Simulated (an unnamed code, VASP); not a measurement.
**Cu8B5N5 (Cu(111) / 5 layers hBN / Cu(111)): VASP beside the unnamed code**

Wanted: the spread between two codes on one cell, functional and k mesh. Of the first pair: The structure shown is the start of the unnamed-code relaxation below; VASP solves that cell, so the two are compared at the walk's first step.

Calculated with the unnamed code; plane waves, with VASP 6.6.1 beside it; PBE with D3(BJ).

### Step 1. The structure

The cell holds 18 atoms: 8 Cu, 5 N and 5 B. Cell: a = 2.556 Å, b = 2.556 Å, c = 47.243 Å, α = 90.0°, β = 90.0°, γ = 120.0°. Vacuum lies along c.

Structure file:

```cif
data_structure
_symmetry_space_group_name_H-M 'P 1'
_symmetry_Int_Tables_number 1
_cell_length_a 2.5562
_cell_length_b 2.5562
_cell_length_c 47.2426
_cell_angle_alpha 90.000
_cell_angle_beta 90.000
_cell_angle_gamma 120.000
_cell_volume 267.33
loop_
_atom_site_label
_atom_site_type_symbol
_atom_site_fract_x
_atom_site_fract_y
_atom_site_fract_z
_atom_site_occupancy
Cu1 Cu 0.00000 0.00000 0.12700 1
Cu2 Cu 0.33333 0.66667 0.17118 1
Cu3 Cu 0.66667 0.33333 0.21536 1
Cu4 Cu 0.00000 0.00000 0.25954 1
Cu5 Cu 0.00000 0.00000 0.67696 1
Cu6 Cu 0.33333 0.66667 0.72114 1
Cu7 Cu 0.66667 0.33333 0.76532 1
Cu8 Cu 0.00000 0.00000 0.80949 1
N9 N 0.00000 0.00000 0.32727 1
N10 N 0.33333 0.66667 0.39776 1
N11 N 0.00000 0.00000 0.46825 1
N12 N 0.33333 0.66667 0.53874 1
N13 N 0.00000 0.00000 0.60922 1
B14 B 0.33333 0.66667 0.32727 1
B15 B 0.00000 0.00000 0.39776 1
B16 B 0.33333 0.66667 0.46825 1
B17 B 0.00000 0.00000 0.53874 1
B18 B 0.33333 0.66667 0.60922 1
```

### Step 2. The unnamed code: relaxation, PBE with D3(BJ)

The unnamed code runs on its PAW soft_1 files.

The two programs are compared at the cell with which this relaxation starts, whose forces are those of its first step.

File input.yaml:

```yaml
crystal:
  lattice:
    - [2.5561627297, 0.0, 0.0]
    - [-1.2780813649, 2.2137018601, 0.0]
    - [0.0, 0.0, 47.2425887747]
  atoms:
    - { symbol: Cu, position: [0.0, 0.0, 0.1270040477] }
    - { symbol: Cu, position: [0.3333333333, 0.6666666667, 0.1711823661] }
    - { symbol: Cu, position: [0.6666666667, 0.3333333333, 0.2153606845] }
    - { symbol: Cu, position: [0.0, 0.0, 0.2595390029] }
    - { symbol: "N", position: [0.0, 0.0, 0.3272744951] }
    - { symbol: B, position: [0.3333333333, 0.6666666667, 0.3272744951] }
    - { symbol: "N", position: [0.3333333333, 0.6666666667, 0.3977617416] }
    - { symbol: B, position: [0.0, 0.0, 0.3977617416] }
    - { symbol: "N", position: [0.0, 0.0, 0.4682489881] }
    - { symbol: B, position: [0.3333333333, 0.6666666667, 0.4682489881] }
    - { symbol: "N", position: [0.3333333333, 0.6666666667, 0.5387362346] }
    - { symbol: B, position: [0.0, 0.0, 0.5387362346] }
    - { symbol: "N", position: [0.0, 0.0, 0.6092234811] }
    - { symbol: B, position: [0.3333333333, 0.6666666667, 0.6092234811] }
    - { symbol: Cu, position: [0.0, 0.0, 0.6769589732] }
    - { symbol: Cu, position: [0.3333333333, 0.6666666667, 0.7211372916] }
    - { symbol: Cu, position: [0.6666666667, 0.3333333333, 0.76531561] }
    - { symbol: Cu, position: [0.0, 0.0, 0.8094939284] }
kpoints:
  mp_grid: { grid: [11, 11, 1] }
hamiltonian:
  xc: pbe
  dispersion: d3bj
  pseudopotentials: { kind: paw, paw: { folder: soft_1 } }
scf:
  occupations: { method: fermi_dirac, width: 0.1 }
relax:
  f_tol: 0.03
  max_steps: 80
  constraints: [{ sites: [0, 1] }]
output:
  write_potential: true
  write_density: true
  volumetric_format: npy
```

Started as:

```bash
$ dft run input.yaml --threads 4 --pin off --max-ram 15360MiB --backend cpu --events-out ev --progress --plain --runs-dir out
```

Numbers of over 12 decimals in the logs are rounded to 6 here.

Output:

```text
Engine: dft, aarch64-unknown-linux-gnu
Pseudopotentials: kind: paw
Pseudopotential: Cu, paw, valence charge 19, recommended cutoff 420 eV (normal), soft_1/Cu.paw
Pseudopotential: N, paw, valence charge 5, recommended cutoff 420 eV (normal), soft_1/N.paw
Pseudopotential: B, paw, valence charge 3, recommended cutoff 420 eV (normal), soft_1/B.paw
Functional definition: PBE
  parameter kappa = 0.804
  parameter beta = 0.066725
  exchange = pbe_x(kappa = kappa, mu = beta*pi^2/3)
  correlation = pbe_c(beta = beta)
Crystal: 18 atoms, lattice volume = 267.326 Å³
Basis set: ecut = 420 eV, 5347 PW (Γ), exchange–correlation on 36×36×640 points (8 copies of the dense FFT grid, shifted against one another)
Bands: 116, of which v1, the nominal top of the filled ones, is band 96 counted from 1 (95 counted from 0)
Symmetry: 6 space group operations
Space group: P3m1 (ITA 156), of the structure as read, at distance tolerance 6.4e-5 Å
k-points: 16 of 121 (time reversal used)
Non-local potential: Cu, projectors of the file, l = 0: 3, l = 1: 2, l = 2: 3, l = 3: 1
Non-local potential: N, projectors of the file, l = 0: 2, l = 1: 2, l = 2: 1
Non-local potential: B, projectors of the file, l = 0: 2, l = 1: 2, l = 2: 1
PAW form: soft (Blöchl's): semilocal exchange-correlation on the pseudo side does not see the compensation charge
PAW one-centre angular grid: Cu, 590 points (default); XC on 64 Gauss nodes
PAW one-centre angular grid: N, 110 points (default); XC on 64 Gauss nodes
PAW one-centre angular grid: B, 110 points (default); XC on 64 Gauss nodes
Initial wavefunctions: pseudopotential atomic-orbital guess
Functional: x = pbe(κ = 0.804, μ = 0.219515), c = pbe(β = 0.066725)
SCF iter   1: F=—  HF=-55731.639128 eV  |F-HF|=—  |Δ(HF+E_count)|=         —  Δρ=2.06e-1  dr2=2.13e2  ethr=3.10e-3  ⟨swp⟩=6.2  Hψ=7061  notcnv=0  defer=38
preconditioner: auto → LDOS  [metal: Δε(μ)=0.041 eV  Ē_g=9.250 eV  σ=0.100 eV  W_gap=0.10  n_scr=38 (ndim 8)  ℏωp=25.7 eV  f_vac=0.256  D(μ)=10.96/eV (n_scr^D=40)  β→1.0]
SCF iter   2: F=—  HF=-55762.484907 eV  |F-HF|=—  |Δ(HF+E_count)|=    3.08e1  Δρ=2.82e-1  dr2=6.09e2  ethr=3.10e-3  ⟨swp⟩=4.1  Hψ=5730  notcnv=0  defer=94  recentre
SCF iter   3: F=—  HF=-55719.603561 eV  |F-HF|=—  |Δ(HF+E_count)|=    4.29e1  Δρ=6.93e-2  dr2=9.87e0  ethr=3.10e-3  ⟨swp⟩=4.0  Hψ=4859  notcnv=0  defer=144
SCF iter   4: F=—  HF=-55719.195339 eV  |F-HF|=—  |Δ(HF+E_count)|=   4.08e-1  Δρ=1.01e-1  dr2=1.74e1  ethr=3.10e-3  ⟨swp⟩=3.2  Hψ=4000  notcnv=0  defer=128
SCF iter   5: F=—  HF=-55716.767027 eV  |F-HF|=—  |Δ(HF+E_count)|=    2.43e0  Δρ=2.07e-2  dr2=8.62e-1  ethr=3.10e-3  ⟨swp⟩=2.3  Hψ=2988  notcnv=0  defer=136
SCF iter   6: F=—  HF=-55716.633305 eV  |F-HF|=—  |Δ(HF+E_count)|=   1.34e-1  Δρ=6.25e-3  dr2=1.77e-1  ethr=4.49e-4  ⟨swp⟩=2.3  Hψ=3026  notcnv=0  defer=122
SCF iter   7: F=—  HF=-55716.631215 eV  |F-HF|=—  |Δ(HF+E_count)|=   2.09e-3  Δρ=1.87e-3  dr2=9.05e-2  ethr=9.23e-5  ⟨swp⟩=1.9  Hψ=2380  notcnv=0  defer=122
SCF iter   8: F=—  HF=-55716.624311 eV  |F-HF|=—  |Δ(HF+E_count)|=   6.90e-3  Δρ=1.04e-3  dr2=4.74e-2  ethr=4.71e-5  ⟨swp⟩=1.6  Hψ=2365  notcnv=0  defer=121
SCF iter   9: F=—  HF=-55716.620600 eV  |F-HF|=—  |Δ(HF+E_count)|=   3.71e-3  Δρ=1.52e-3  dr2=2.84e-2  ethr=2.47e-5  ⟨swp⟩=2.0  Hψ=2011  notcnv=0  defer=121
SCF iter  10: F=—  HF=-55716.617681 eV  |F-HF|=—  |Δ(HF+E_count)|=   2.92e-3  Δρ=1.29e-3  dr2=1.55e-2  ethr=1.48e-5  ⟨swp⟩=2.0  Hψ=2669  notcnv=0  defer=120
SCF iter  11: F=—  HF=-55716.615324 eV  |F-HF|=—  |Δ(HF+E_count)|=   2.36e-3  Δρ=8.04e-4  dr2=1.73e-3  ethr=8.08e-6  ⟨swp⟩=2.1  Hψ=2604  notcnv=0  defer=120
SCF iter  12: F=—  HF=-55716.615084 eV  |F-HF|=—  |Δ(HF+E_count)|=   2.40e-4  Δρ=2.42e-4  dr2=2.28e-4  ethr=9.01e-7  ⟨swp⟩=2.1  Hψ=2952  notcnv=0  defer=120
SCF iter  13: F=—  HF=-55716.615082 eV  |F-HF|=—  |Δ(HF+E_count)|=   1.83e-6  Δρ=1.24e-4  dr2=4.19e-5  ethr=1.19e-7  ⟨swp⟩=2.0  Hψ=2652  notcnv=0  defer=120
SCF iter  14: F=-55716.615077 eV  HF=-55716.615082 eV  |F-HF|=5.02e-6  |Δ(HF+E_count)|=   4.31e-7  Δρ=6.00e-5  dr2=1.22e-5  ethr=1.17e-8  ⟨swp⟩=11.3  Hψ=16670  notcnv=0
SCF 1 converged in 14 iterations: F = -55716.615077 eV  dr2 = 1.22e-5
  greatest PAW one-centre occupation: 1.000 electrons in one spin orbital (limit 2), on the Cu atom at site 0 (counted from 0), in its partial waves of l = 0
relax step   1: F+E_penalty+E_count = -55716.61507723 eV  Δ(F+E_penalty+E_count) = +0.000e0 eV  max|allowed force component| = 1.784e-1 eV/Å  Δτ_max = 0.0000 Å  (14 SCF iters, dr2 threshold 2.25e-5 eV, accepted)
Initial density: handed on by an earlier stage of this run
Initial wavefunctions: those handed on with the density
iter 1 solved again at ethr=6.03e-4 eV; its pass at ethr=3.10e-3 eV (dr2=1.16e0 eV) is discarded
[...]
SCF converged after 13 iterations
Free energy (F): -55716.661685 eV
Harris-Foulkes:  -55716.661685 eV  (|F-HF|=3.06e-7)
Internal energy: -55716.573719 eV  (E = F + TS)
E sigma→0 (E₀):  -55716.617702 eV
Entropy (-TS):   -0.087967 eV (-4.887 meV/atom)
Fermi energy:    6.774448 eV
--- Per-component energies (eV) ---
  E_band       = -4478.129145
  E_kinetic    = 2986.196773
  E_local      = -301746.004149  (includes V_loc(G=0)·N_el)
  E_nonlocal   = 7344.716657
  E_hartree    = 147137.694474
  E_xc         = -1005.193201
  E_vxc        = -1271.075678  (∫ρ·V_xc dr)
  E_paw        = -15563.507911  (= ΣΔE_a)
  E_vpaw       = -6067.384344  (= ΣTr[D̂ρ^β])
  E_aug_tail   = 0.012498  (compensation charges beyond the density's cutoff)
  E_ewald      = 105134.736972
  E_disp       = -5.225832  (pairwise vdW)
  E_smearing   = -0.087967  (= −TS)
  E_closure    = -0.000000  (closes the sum)
  Σ components = -55716.661685   (vs F -55716.661685, Δ=0.00e0)
--- Forces (eV/Å), atoms counted from 1 ---
  atom   1  Cu     0.00000000     0.00000000     0.17440428
  atom   2  Cu    -0.00000000     0.00000000    -0.16996542
  atom   3  Cu     0.00000000    -0.00000000     0.00256491
  atom   4  Cu    -0.00000000     0.00000000    -0.01217478
  atom   5  N      0.00000000    -0.00000000    -0.00536605
  atom   6  B     -0.00000000     0.00000000     0.01642992
  atom   7  N     -0.00000000     0.00000000    -0.00744523
  atom   8  B      0.00000000    -0.00000000    -0.00883434
  atom   9  N      0.00000000    -0.00000000     0.00877461
  atom  10  B     -0.00000000     0.00000000     0.00278147
  atom  11  N     -0.00000000     0.00000000     0.00539061
  atom  12  B      0.00000000    -0.00000000    -0.00008778
  atom  13  N      0.00000000    -0.00000000    -0.00513750
  atom  14  B     -0.00000000     0.00000000    -0.00932057
  atom  15  Cu     0.00000000    -0.00000000     0.01877087
  atom  16  Cu    -0.00000000     0.00000000    -0.00578777
  atom  17  Cu     0.00000000    -0.00000000    -0.00211835
  atom  18  Cu    -0.00000000    -0.00000000    -0.00277194
  max |Σ_I F_I| component: 1.07e-4 eV/Å
--- Band table (eV; the first three rows and the last of 16) ---
  k-point 0: bands = [... 92 lower, 5.0712, 5.0712, 5.2449, 5.2449, 5.2574, 5.2574, 5.8023, 5.8072, ... 16 higher]
  k-point 1: bands = [... 92 lower, 5.0580, 5.0700, 5.1026, 5.1127, 5.2479, 5.2588, 6.2587, 6.2648, ... 16 higher]
  k-point 2: bands = [... 92 lower, 5.0546, 5.0656, 5.2555, 5.2627, 5.4348, 5.4418, 7.0730, 7.0858, ... 16 higher]
  k-point 15: bands = [... 92 lower, 8.5993, 8.6034, 8.9051, 8.9726, 9.1965, 9.2964, 9.3427, 9.6666, ... 16 higher]
--- Relaxed structure (9 steps of the walk, 9 accepted, 0 SCFs on fresh bases) ---
  F+E_penalty+E_count = -55716.66168539 eV   max|allowed force component| = 1.877e-2 eV/Å
  atoms:
    - { symbol: Cu, position: [-8.223874256362971e-18, -2.158766992093331e-17, 0.1270040477] }
    - { symbol: Cu, position: [0.333333, 0.666667, 0.1711823661] }
    - { symbol: Cu, position: [0.666667, 0.333333, 0.214386] }
    - { symbol: Cu, position: [-1.1510592770467561e-17, -2.32310291779856e-17, 0.257458] }
    - { symbol: N, position: [-2.171093777530516e-17, -2.8331201680404274e-17, 0.318736] }
    - { symbol: B, position: [0.333333, 0.666667, 0.318352] }
    - { symbol: N, position: [0.333333, 0.666667, 0.388677] }
    - { symbol: B, position: [-2.2572617275168072e-17, -2.8762041430335994e-17, 0.388678] }
    - { symbol: N, position: [-2.4277831914565247e-17, -2.961464875003434e-17, 0.458085] }
    - { symbol: B, position: [0.333333, 0.666667, 0.458086] }
    - { symbol: N, position: [0.333333, 0.666667, 0.528251] }
    - { symbol: B, position: [-2.4773438880614236e-17, -2.986245223305906e-17, 0.528259] }
    - { symbol: N, position: [-2.55601404380395e-17, -3.025580301177148e-17, 0.598248] }
    - { symbol: B, position: [0.333333, 0.666667, 0.598618] }
    - { symbol: Cu, position: [-3.565601930954226e-17, -3.5303742447522945e-17, 0.659592] }
    - { symbol: Cu, position: [0.333333, 0.666667, 0.702684] }
    - { symbol: Cu, position: [0.666667, 0.333333, 0.745928] }
    - { symbol: Cu, position: [-4.028252030487895e-17, -3.7616992945191286e-17, 0.789198] }
```

Wall time 3.7 min (4 threads of Arm Neoverse V1, shared host); peak memory 1.1 GiB.

The column dr2 measures how far the density is from self-consistency, as an energy; F and HF (Harris–Foulkes) agree once it is small.

(Part 1 of 2 ends here.)

[Lines on the potential files, build, host, timing and source positions are cut from VASP's logs without a mark.]

[Logs are printed without paths, hosts, clocks, repeated set-up lines and the standing remarks that a program may print on its own settings, such as how far it seeks lower states.]

[Hosts, paths, dates, database ids (printed as entryN), source tags and the programs' standing remarks are cut or masked in the printed files.]

[VASP runs that did not converge can be left out without a line of their own.]
